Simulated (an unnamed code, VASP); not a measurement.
# WS2: VASP beside the unnamed code

Aim: how closely do two programs agree when they are given the same cell, functional and k mesh? The cell is taken from a series of runs on this material, whose earlier steps may have relaxed, scaled, displaced or heated it; both programs get it as it stands.

Method: plane waves, with VASP 6.6.1 beside it; PBE and PBE, spin-orbit coupling, in the unnamed code.

## Step 1: The starting structure

The cell holds 3 atoms: 1 W and 2 S. Cell: a = 3.188 Å, b = 3.152 Å, c = 29.500 Å, α = 90.0°, β = 90.0°, γ = 120.4°. Vacuum lies along c.

Coordinates:

```
W S
1.0
     3.18768    0.00000    0.00000
    -1.59384    2.71921    0.00000
     0.00000    0.00000   29.50000
W S
1 2
Direct
  0.33276 0.66552 0.50000
  0.66695 0.33391 0.55355
  0.66695 0.33391 0.44645
```

## Step 2: VASP: single point, PBE, pair 1

With cell and atoms fixed, the geometry can't cause a difference; cores, projectors, grids and the points listed under the comparison can.

Lines of VASP's logs that name or quote its potential files are left out.

Contents of INCAR:

```
SYSTEM = WS2
PREC = Accurate
ENCUT = 520
EDIFF = 1E-06
NELM = 120
ISMEAR = -1
SIGMA = 0.02
LREAL = .FALSE.
ALGO = Normal
GGA = PE
NBANDS = 15
LASPH = .TRUE.
LORBIT = 11
LWAVE = .FALSE.
LCHARG = .FALSE.
ISIF = 2
LDIPOL = .TRUE.
IDIPOL = 3
DIPOL = 0.5 0.5 0.5
LVHAR = .TRUE.
GGA_COMPAT = .FALSE.
EFERMI = MIDGAP
NELMDL = -8
KPAR = 2
```

Contents of POSCAR:

```
WS2
1.0
    3.1876840329      0.0000000000      0.0000000000
   -1.5938420165      2.7192061215      0.0000000000
    0.0000000000      0.0000000000     29.5000000000
W S
1 2
Direct
    0.3327589141      0.6655178281      0.5000000000
    0.6669538764      0.3339077526      0.5535507440
    0.6669538764      0.3339077526      0.4464492560
```

Contents of KPOINTS:

```
Automatic mesh
0
Gamma
9 9 1
0 0 0
```

Potentials, in the order of the species: W and S (PBE family, release 64).

The run is started by

```sh
$ mpirun -np 2 vasp_std
```

Numbers of over 12 decimals in the logs are rounded to 6 here.

Log:

```text
[banner, memory and clock lines left out]
running    2 mpi-ranks, on    1 nodes
 distrk:  each k-point on    1 cores,    2 groups
 distr:  one band on    1 cores,    1 groups

 POSCAR found type information on POSCAR W S
 POSCAR found :  2 types and       3 ions
 LDA part: xc-table for (Slater+PW92), standard interpolation
 POSCAR, INCAR and KPOINTS ok, starting setup
 FFT: planning ... GRIDC
 FFT: planning ... GRID_SOFT
 FFT: planning ... GRID
 WAVECAR not read
 entering main loop
       N       E                     dE             d eps       ncg     rms          rms(c)
DAV:   1     0.139237806111E+03    0.13924E+03   -0.56658E+03   750   0.842E+02
DAV:   2    -0.678202964486E+01   -0.14602E+03   -0.13575E+03  1325   0.159E+02
DAV:   3    -0.247967541191E+02   -0.18015E+02   -0.17869E+02  1051   0.717E+01
DAV:   4    -0.251640738563E+02   -0.36732E+00   -0.36590E+00  1003   0.128E+01
DAV:   5    -0.251736718865E+02   -0.95980E-02   -0.95937E-02  1011   0.199E+00
DAV:   6    -0.251741127234E+02   -0.44084E-03   -0.44082E-03  1065   0.428E-01
DAV:   7    -0.251741270547E+02   -0.14331E-04   -0.14331E-04  1069   0.697E-02
DAV:   8    -0.251741275660E+02   -0.51124E-06   -0.51128E-06   966   0.129E-02    0.276E+01
DAV:   9    -0.239408632552E+02    0.12333E+01   -0.34612E+00  1125   0.135E+01    0.120E+01
DAV:  10    -0.238041419975E+02    0.13672E+00   -0.11793E+00   960   0.869E+00    0.604E+00
DAV:  11    -0.237200772059E+02    0.84065E-01   -0.16951E-01   932   0.358E+00    0.975E-01
DAV:  12    -0.237190268942E+02    0.10503E-02   -0.31221E-02  1072   0.120E+00    0.535E-01
DAV:  13    -0.237167920046E+02    0.22349E-02   -0.78863E-03  1065   0.639E-01    0.191E-01
DAV:  14    -0.237166709654E+02    0.12104E-03   -0.66901E-04   974   0.208E-01    0.512E-02
[...]
DAV:  19    -0.237167870164E+02   -0.50023E-04   -0.37556E-06   939   0.988E-03    0.120E-02
DAV:  20    -0.237168067135E+02   -0.19697E-04   -0.55364E-07   831   0.521E-03    0.186E-03
DAV:  21    -0.237168300304E+02   -0.23317E-04   -0.92507E-07   739   0.291E-03    0.116E-03
DAV:  22    -0.237168395745E+02   -0.95440E-05   -0.51569E-07   814   0.188E-03    0.784E-04
DAV:  23    -0.237168482303E+02   -0.86558E-05   -0.28657E-07   768   0.140E-03    0.324E-04
DAV:  24    -0.237168508542E+02   -0.26239E-05   -0.70538E-08   823   0.676E-04    0.354E-04
DAV:  25    -0.237168527953E+02   -0.19411E-05   -0.44554E-08   732   0.522E-04    0.195E-04
DAV:  26    -0.237168533145E+02   -0.51920E-06   -0.71671E-09   802   0.273E-04
   1 F= -.23716853E+02 E0= -.23716853E+02  d E =-.976258E-22
```

OUTCAR, selected parts (step 2):

```text
ion  position               nearest neighbor table
   1  0.333  0.666  0.500-   2 2.41   3 2.41   2 2.42   3 2.42   2 2.42   3 2.42
   2  0.667  0.334  0.554-   1 2.41   1 2.42   1 2.42
   3  0.667  0.334  0.446-   1 2.41   1 2.42   1 2.42

  LATTYP: Found a base centered orthorhombic cell.
 ALAT       =     3.1876840329
 B/A-ratio  =     1.7060700455
 C/A-ratio  =     9.2543676524

 Subroutine GETGRP returns: Found  4 space group operations
 (whereof  4 operations were pure point group operations)

The static configuration has the point symmetry C_2v.

 Found     25 irreducible k-points:

   k-points           NKPTS =     25   k-points in BZ     NKDIM =     25   number of bands    NBANDS=     15

   dimension x,y,z NGX =    24 NGY =   24 NGZ =  224
   dimension x,y,z NGXF=    48 NGYF=   48 NGZF=  448

   ENCUT  =  520.0 eV  38.22 Ry    6.18 a.u.   5.93  5.86 54.85*2*pi/ulx,y,z

   NELECT =      18.0000    total number of electrons

 k-points in reciprocal lattice and weights: Automatic mesh
   0.00000000  0.00000000  0.00000000       0.012
   0.11111111 -0.00000000  0.00000000       0.049
   0.22222222  0.00000000  0.00000000       0.049
   0.33333333 -0.00000000  0.00000000       0.049
   0.44444444  0.00000000  0.00000000       0.049
   0.00000000  0.11111111  0.00000000       0.025
   0.11111111  0.11111111  0.00000000       0.049
   0.22222222  0.11111111  0.00000000       0.049
   0.33333333  0.11111111  0.00000000       0.049
[...]
0.00000000  0.44444444  0.00000000       0.025
   0.11111111  0.44444444  0.00000000       0.025

 dipolmoment           0.000000      0.000000      0.000000 electrons x Angstroem

 average (electrostatic) potential at core
       1 -49.0105       2 -94.7539       3 -94.7539

 E-fermi :  -2.3305

 k-point     1 :       0.0000    0.0000    0.0000
  band No.  band energies     occupation
    ...
      5      -5.9822      2.00000
      6      -5.4752      2.00000
      7      -4.8863      2.00000
      8      -4.7790      2.00000
      9      -3.4417      2.00000
     10      -0.4029      0.00000
     11      -0.3176      0.00000
     12      -0.3138      0.00000
     13      -0.1654      0.00000
     14       1.7351      0.00000
    ...

 k-point     2 :       0.1111   -0.0000    0.0000
  band No.  band energies     occupation
    ...
      5      -6.0427      2.00000
      6      -5.8243      2.00000
      7      -5.1106      2.00000
      8      -4.6719      2.00000
      9      -3.5459      2.00000
     10      -0.7369      0.00000
     11      -0.5042      0.00000
     12      -0.3669      0.00000
     13       0.0150      0.00000
     14       2.1423      0.00000
    ...

 k-point     3 :       0.2222    0.0000    0.0000
  band No.  band energies     occupation
    ...
      5      -6.9418      2.00000
      6      -5.7205      2.00000
      7      -5.3229      2.00000
      8      -4.8947      2.00000
      9      -4.0466      2.00000
     10      -1.0694      0.00000
     11      -0.6552      0.00000
     12      -0.2466      0.00000
     13       0.6861      0.00000
     14       2.8425      0.00000
    ...

  Total       -0.0009014      0.9705395     -0.2302353     -0.0000000      0.0000000      0.0000000
  in kB       -0.0056482      6.0811316     -1.4425905     -0.0000000      0.0000000      0.0000000
  external PRESSURE =       1.5442976 kB  Pullay stress =       0.0000000 kB

  energy-cutoff  :      520.00
  volume of cell :      255.71
      direct lattice vectors                 reciprocal lattice vectors
     3.187684033  0.000000000  0.000000000     0.313707378  0.183877197  0.000000000
    -1.593842017  2.719206122  0.000000000     0.000000000  0.367754394  0.000000000
     0.000000000  0.000000000 29.500000000     0.000000000  0.000000000  0.033898305

 POSITION                                       TOTAL-FORCE (eV/Angst)
 -----------------------------------------------------------------------------------
      0.00000      1.80968     14.75000         0.000000     -0.005409      0.000000
      1.59384      0.90796     16.32975        -0.000000      0.002704     -0.064371
      1.59384      0.90796     13.17025        -0.000000      0.002704      0.064371
 -----------------------------------------------------------------------------------
    total drift:                               -0.000000     -0.000076     -0.000000

  FREE ENERGIE OF THE ION-ELECTRON SYSTEM (eV)
  ---------------------------------------------------
  free  energy   TOTEN  =       -23.7168533145 eV

  energy  without entropy=      -23.7168533145  energy(sigma->0) =      -23.71685331

 vacuum level on the upper side and lower side of the slab         2.377         2.377

 total charge
# of ion       s       p       d       tot
------------------------------------------
    1        0.563   0.709   4.235   5.506
    2        1.359   2.359   0.000   3.718
    3        1.359   2.359   0.000   3.718
--------------------------------------------------
tot          3.281   5.426   4.235  12.942

[... 3 further parts left out ...]
```

## Step 3: unnamed code: single point, PBE, pair 1

The unnamed code runs on its default PAW (the set named soft_2) files.

The same cell, functional, mesh and smearing now go to the unnamed code, which takes its cutoff from its data sets.

Contents of input.yaml:

```yaml
crystal:
  lattice:
    - [3.1876840329, 0.0, 0.0]
    - [-1.5938420165, 2.7192061215, 0.0]
    - [0.0, 0.0, 29.5]
  atoms:
    - { symbol: W, position: [0.3327589141, 0.6655178281, 0.5] }
    - { symbol: S, position: [0.6669538763, 0.3339077526, 0.553550744] }
    - { symbol: S, position: [0.6669538763, 0.3339077526, 0.446449256] }
  periodic: [true, true, false]
kpoints:
  mp_grid: { grid: [9, 9, 1] }
  band_path:
    path: [[0.0, 0.0, 0.0], [0.5, 0.0, 0.0], [0.3333333333, 0.3333333333, 0.0]]
    npoints: 1
hamiltonian:
  xc: pbe
scf:
  occupations: { method: fermi_dirac, width: 0.02 }
  n_extra_bands: 5
output:
  eigenvalues: true
  forces: true
  stress: true
```

The run is started by

```sh
$ dft run input.yaml --threads 3 --pin off --max-ram 92160MiB --backend cuda --devices 1 --max-vram 13GiB --events-out ev --progress --plain --runs-dir out
```

Log:

```text
scf.n_extra_bands = 5 over 13 filled bands (N_el = 26.0): the run solves 18 bands
GPUs: using 1 of 1 available (devices: 1).
Engine: dft, x86_64-unknown-linux-gnu
Pseudopotentials: kind: paw
Pseudopotential: W, paw, valence charge 14, recommended cutoff 420 eV (normal), W.paw
Pseudopotential: S, paw, valence charge 6, recommended cutoff 420 eV (normal), S.paw
Functional definition: PBE
  parameter kappa = 0.804
  parameter beta = 0.066725
  exchange = pbe_x(kappa = kappa, mu = beta*pi^2/3)
  correlation = pbe_c(beta = beta)
device memory: the entry about to start is reckoned to put 2.0 GiB on a device that reports 41.2 GiB free (of which the cap on the GPU budget leaves the run 13.0 GiB)
GPU FFT provider: cuFFT
GPU libraries: cuBLAS 13.8.2, cuFFT 12.4.0, cuSOLVER 12.3.4
Crystal: 3 atoms, lattice volume = 255.705 Å³
Basis set: ecut = 420 eV, 4999 PW (Γ), exchange–correlation on 48×48×400 points (8 copies of the dense FFT grid, shifted against one another)
Bands: 18, of which v1, the nominal top of the filled ones, is band 13 counted from 1 (12 counted from 0)
Symmetry: 4 space group operations
Space group: Amm2 (ITA 38), of the structure as read, at distance tolerance 6.3e-5 Å
k-points: 25 of 81 (time reversal used)
Non-local potential: W, projectors of the file, l = 0: 3, l = 1: 2, l = 2: 2, l = 3: 1
Non-local potential: S, projectors of the file, l = 0: 2, l = 1: 2, l = 2: 2
PAW form: soft (Blöchl's): semilocal exchange-correlation on the pseudo side does not see the compensation charge
PAW one-centre angular grid: W, 590 points (default); XC on 64 Gauss nodes
PAW one-centre angular grid: S, 110 points (default); XC on 64 Gauss nodes
Initial density: superposition of atomic densities (neutral atoms: chi_scale 0, normalization atom), corrected by the library's trained network
Initial wavefunctions: pseudopotential atomic-orbital guess
GPU buffer pool allocated for 115200 grid points (all kernels)
GPU transforms: local potential and band sums: pruned to the plane-wave sphere, on 24×24×200
Functional: x = pbe(κ = 0.804, μ = 0.219515), c = pbe(β = 0.066725)
SCF iter   1: F=—  HF=-12191.420436 eV  |F-HF|=—  |Δ(HF+E_count)|=         —  Δρ=2.67e-3  dr2=2.30e-2  ethr=1.77e-3  ⟨swp⟩=17.4  Hψ=4928  notcnv=0
preconditioner: auto → none  [insulator: Δε(μ)=1.915 eV  Ē_g=9.296 eV  σ=0.020 eV  W_gap=1.00  n_scr=16 (ndim 8)  ℏωp=9.9 eV  f_vac=0.760  D(μ)=0.00/eV (n_scr^D=0)  ε∞_Penn≈2.1]
SCF iter   2: F=—  HF=-12191.435756 eV  |F-HF|=—  |Δ(HF+E_count)|=   1.53e-2  Δρ=2.92e-3  dr2=7.25e-2  ethr=8.84e-5  ⟨swp⟩=4.7  Hψ=1504  notcnv=0  defer=25
SCF iter   3: F=—  HF=-12191.425659 eV  |F-HF|=—  |Δ(HF+E_count)|=   1.01e-2  Δρ=9.96e-4  dr2=1.48e-3  ethr=8.84e-5  ⟨swp⟩=3.8  Hψ=930  notcnv=0  defer=25
SCF iter   4: F=—  HF=-12191.427605 eV  |F-HF|=—  |Δ(HF+E_count)|=   1.95e-3  Δρ=2.27e-4  dr2=1.06e-4  ethr=5.68e-6  ⟨swp⟩=3.6  Hψ=1074  notcnv=0  defer=25
SCF iter   5: F=—  HF=-12191.427625 eV  |F-HF|=—  |Δ(HF+E_count)|=   1.93e-5  Δρ=5.35e-5  dr2=3.50e-6  ethr=4.09e-7  ⟨swp⟩=3.6  Hψ=998  notcnv=0  defer=25
SCF iter   6: F=—  HF=-12191.427702 eV  |F-HF|=—  |Δ(HF+E_count)|=   7.77e-5  Δρ=1.08e-5  dr2=3.95e-7  ethr=1.34e-8  ⟨swp⟩=3.6  Hψ=1056  notcnv=0  defer=25
SCF iter   7: F=-12191.427703 eV  HF=-12191.427703 eV  |F-HF|=5.26e-8  |Δ(HF+E_count)|=   1.24e-7  Δρ=2.62e-6  dr2=1.13e-8  ethr=3.85e-10  ⟨swp⟩=18.9  Hψ=3364  notcnv=0
SCF 1 converged in 7 iterations: F = -12191.427703 eV  dr2 = 1.13e-8
  greatest PAW one-centre occupation: 1.000 electrons in one spin orbital (limit 2), on the W atom at site 0 (counted from 0), in its partial waves of l = 0
device memory: the entry about to start is reckoned to put 1.9 GiB on a device that reports 40.2 GiB free (of which the cap on the GPU budget leaves the run 13.0 GiB)
NSCF: frozen V_eff on 3 k-points
SCF converged after 7 iterations
Free energy (F): -12191.427703 eV
Harris-Foulkes:  -12191.427703 eV  (|F-HF|=5.26e-8)
Internal energy: -12191.427703 eV  (E = F + TS)
E sigma→0 (E₀):  -12191.427703 eV
Fermi energy:    -4.726803 eV
--- Per-component energies (eV) ---
  E_band       = -621.877632
  E_kinetic    = 665.836008
  E_local      = -43454.678607  (includes V_loc(G=0)·N_el)
  E_nonlocal   = 57.271467
  E_hartree    = 21329.742205
  E_xc         = -461.952441
  E_vxc        = -414.736567  (∫ρ·V_xc dr)
  E_paw        = -9763.098711  (= ΣΔE_a)
  E_vpaw       = -135.063452  (= ΣTr[D̂ρ^β])
  E_aug_tail   = -0.000061  (compensation charges beyond the density's cutoff)
  E_ewald      = 19435.452438
  E_smearing   = -0.000000  (= −TS)
  E_closure    = -0.000000  (closes the sum)
  Σ components = -12191.427703   (vs F -12191.427703, Δ=0.00e0)
--- Forces (eV/Å), atoms counted from 1 ---
  atom   1  W      0.00000000    -0.00489659    -0.00000000
  atom   2  S     -0.00000000     0.00244848    -0.00359075
  atom   3  S     -0.00000000     0.00244848     0.00359075
  max |Σ_I F_I| component: 3.72e-7 eV/Å
--- 2D stress c σ (N/m, compression-positive) ---
        0.462657      -0.000000       0.000000
       -0.000000       2.262557       0.000000
        0.000000       0.000000       0.000000
  P = ½ c Tr σ = 1.3626 N/m
--- Band table (eV; the first three rows and the last of 25) ---
  k-point 0: bands = [... 9 lower, -7.8794, -7.2944, -7.1870, -5.8227, -2.8041, -2.7149, -2.7142, -2.5615, ... 1 higher]
  k-point 1: bands = [... 9 lower, -8.3646, -7.6172, -7.0215, -5.9110, -3.0267, -2.8904, -2.8782, -2.4333, ... 1 higher]
  k-point 2: bands = [... 9 lower, -8.2602, -7.8513, -7.2577, -6.3859, -3.4157, -3.1610, -2.6600, -1.7368, ... 1 higher]
  k-point 24: bands = [... 9 lower, -9.2989, -8.6335, -7.4364, -6.3968, -3.4010, -2.5937, -2.3153, -0.7327, ... 1 higher]
```

Elapsed: 7.5 s, on 1 × NVIDIA H100 80GB HBM3 (shared by up to 6 runs) with 3 threads of AMD EPYC 7R13 (Zen 3), shared host; peak memory 0.96 GiB.

The column dr2 measures how far the density is from self-consistency, as an energy; F and HF (Harris–Foulkes) agree once it is small.

## Step 4: Comparison

Known differences besides the potentials themselves: the unnamed code cuts the interaction across the vacuum, VASP repeats the sheet with a dipole correction (LDIPOL); the data sets hold 26 valence electrons in the unnamed code (on its default PAW (the set named soft_2) files) and 18 in VASP; the cutoff is 420 eV in the unnamed code and 520 eV in VASP. Total energies have different zeros and are not compared.

Compared:

| quantity | unnamed code | VASP | difference |
| --- | --- | --- | --- |
| gap on the k mesh (eV) | 1.912 | 1.905 | +0.007 |

Forces (eV/Å; atoms numbered as in POSCAR):

| atom | unnamed code x, y, z | VASP x, y, z |
| --- | --- | --- |
| W1 | 0.000, -0.005, 0.000 | 0.000, -0.005, 0.000 |
| S2 | 0.000, 0.002, -0.004 | 0.000, 0.003, -0.064 |
| S3 | 0.000, 0.002, 0.004 | 0.000, 0.003, 0.064 |

The forces differ by 29 meV/Å r.m.s., where the r.m.s. force is 0.003 eV/Å in the unnamed code and 0.030 eV/Å in VASP: the atoms lie near their places of rest in the unnamed code, so a percentage would say little (all taken over all components). A gap on the mesh is an upper bound, since the band edges may lie between its points; neither run holds spin-orbit coupling, which can move the band edges of a compound of W. Where the cell holds vacuum, a pressure given here is an average over it and none of the material.

## Step 5: Other set-ups

Further runs change the set-up of one program: the unnamed code's method, potentials or start, or VASP's data sets, cutoff or form of LDA. The table gives the unnamed code less VASP for each quantity, since a change that brings one quantity closer may part another.

| run | r.m.s. force difference (meV/Å) | gap on the k mesh (eV) |
| --- | --- | --- |
| as above | 29 | 0.0073 |
| VASP with the data sets W_sv and S and a cutoff of 400 eV | 2.1 | -0.0033 |

## Step 6: unnamed code: single point, PBE, pair 2

A single point takes one fixed geometry, so differences don't come from the geometry; what else differs is listed under the comparison.

The cell is taken from a series of runs on this material, whose earlier steps may have relaxed, scaled, displaced or heated it; both programs get it as it stands.

input.yaml, the sections that differ from step 3:

```yaml
crystal:
  lattice:
    - [3.2514377136, 0.0, 0.0]
    - [-1.6257188568, 2.7606153518, 0.0]
    - [0.0, 0.0, 29.5]
  atoms:
    - { symbol: W, position: [0.3326125635, 0.6652251269, 0.5] }
    - { symbol: S, position: [0.6670270516, 0.3340541032, 0.5528844755] }
    - { symbol: S, position: [0.6670270516, 0.3340541032, 0.4471155245] }
  periodic: [true, true, false]
# kpoints, hamiltonian, scf, output: as in step 3
```

Log:

```text
[...]
GPUs: using 1 of 1 available (devices: 1).
[...]
GPU FFT provider: cuFFT
GPU libraries: cuBLAS 13.8.2, cuFFT 12.4.0, cuSOLVER 12.3.4
Crystal: 3 atoms, lattice volume = 264.791 Å³
Basis set: ecut = 420 eV, 5251 PW (Γ), exchange–correlation on 48×48×400 points (8 copies of the dense FFT grid, shifted against one another)
[...]
k-point 0: bands = [... 9 lower, -7.7393, -7.5106, -7.3808, -5.6779, -3.0106, -2.8986, -2.8681, -2.6787, ... 1 higher]
  k-point 1: bands = [... 9 lower, -8.3767, -7.8150, -7.0771, -5.8011, -3.0753, -3.0578, -3.0372, -2.6461, ... 1 higher]
  k-point 2: bands = [... 9 lower, -8.4260, -8.0897, -7.2236, -6.3301, -3.3897, -3.3119, -2.8360, -1.9419, ... 1 higher]
  k-point 24: bands = [... 9 lower, -9.2286, -8.6806, -7.4186, -6.4593, -3.4120, -2.9609, -2.3925, -0.9252, ... 1 higher]
[key lines of the parts left out:]
SCF converged after 7 iterations
Free energy (F): -12191.421517 eV
Fermi energy:    -4.890324 eV
P = ½ c Tr σ = -1.6781 N/m
```

It took 9.5 s on 1 × NVIDIA H100 80GB HBM3 (shared by up to 6 runs) with 3 threads of AMD EPYC 7R13 (Zen 3), shared host; peak memory 0.96 GiB.

(Continued in part 2 of 2.)

[Lines on the potential files, build, host, timing and source positions are cut from VASP's logs without a mark.]

[Logs are printed without paths, hosts, clocks, repeated set-up lines and the standing remarks that a program may print on its own settings, such as how far it seeks lower states.]

[Hosts, paths, dates, database ids (printed as entryN), source tags and the programs' standing remarks are cut or masked in the printed files.]

[VASP runs that did not converge can be left out without a line of their own.]
